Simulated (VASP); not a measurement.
The cell holds one Sr (fcc) (100) slab, with vacuum along c, ions free to move until forces fall under 0.03 eV/Å, no reconstruction beyond this cell, dipole correction on.

Input:

```xyz
4
Lattice="4.2563 0.0000 0.0000 0.0000 4.2563 0.0000 0.0000 0.0000 26.8892" Properties=species:S:1:pos:R:3 pbc="T T T"
Sr     0.0000     2.1282     8.9339
Sr     2.1282     0.0000    11.9303
Sr     0.0000     2.1282    14.9589
Sr     2.1282     0.0000    17.9553
```

All values below come from PBE GGA, VASP's PBE PAW potentials (set 64) (plane waves; VASP). Numerical set-up: 400 eV cut-off, 7×7×1 Γ-centred mesh, first-order Methfessel-Paxton smearing of 0.10 eV, potentials Sr_sv.

Slab and bulk use different k-meshes, so the surface energy is good to a few per cent at best.

Question: Predict its surface energy, work function, band gap (on the k-mesh).

Answer: 
The surface energy is 0.35 J/m², the work function is 2.51 eV and the band gap (on the k-mesh) comes out as none (metal, semimetal or under 0.01 eV).

The cell is a thin slab with vacuum, built from Sr (fcc): (100) face.
